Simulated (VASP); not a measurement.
The input files of a VASP run:

INCAR:
```
# general
SYSTEM =AgF
PREC   =Accurate
ENCUT  =620   # plane-wave cut-off (eV)
LREAL  =.False.   # projection in real space or not
LASPH  =.True.

# electronic loop
EDIFF  =1E-6
NELM   =100
ALGO   =Normal   # blocked Davidson
LMAXMIX=4   # l cut-off of mixed one-centre charges

# smearing
ISMEAR =1   # Methfessel-Paxton
SIGMA  =0.1   # width (eV)

# functional
GGA    =PS

# ions
IBRION =2
NSW    =40
ISIF   =3   # ions, shape and volume
EDIFFG =-0.02
PSTRESS=450

# output
LWAVE  =.False.
LCHARG =.False.
```

File POSCAR:
```
AgF
1
   -0.0000000000     2.2244973904     2.2244973904
    2.2244973904    -0.0000000000     2.2244973904
    2.2244973904     2.2244973904    -0.0000000000
Ag F
1 1
Direct
  1.0000000000   0.0000000000   1.0000000000
  0.5000000000   0.5000000000   0.5000000000
```

### KPOINTS
```
Automatic mesh
0
gamma
14 14 14
```

POTCAR, in this order: Ag F (PBE.64 set). Program: vasp_std.

Question: Write an equivalent input for the unnamed code.

Answer: One equivalent input (not run):
Unnamed-code input:
```yaml
crystal:
  lattice:
    - [0.0000000, 2.2244974, 2.2244974]
    - [2.2244974, 0.0000000, 2.2244974]
    - [2.2244974, 2.2244974, 0.0000000]
  atoms:
    - { symbol: Ag, position: [1.0000000, 0.0000000, 1.0000000] }
    - { symbol: F, position: [0.5000000, 0.5000000, 0.5000000] }
kpoints:
  mp_grid: { grid: [14, 14, 14] }
hamiltonian:
  xc: pbesol
  pseudopotentials: { kind: paw }
scf:
  occupations: { method: methfessel_paxton, width: 0.1 }
  max_iter: 100
relax:
  max_steps: 40
  f_tol: 0.02
  cell: { p_target: 45 }
output: { forces: true, stress: true, eigenvalues: true }
```
The two are equivalent in intent, not identical: each code has its own PAW files, so the cut-off isn't converted (ENCUT is set for VASP's; basis.ecutwfc is left out, and the unnamed code then takes the one that its files recommend); the unnamed code stops its SCF on the density residual and VASP on the energy change (EDIFF).

The structure was generated: AgF was put into the rock salt type (Fm-3m), which need not be its known phase. It was relaxed first under an external pressure of 45 GPa.
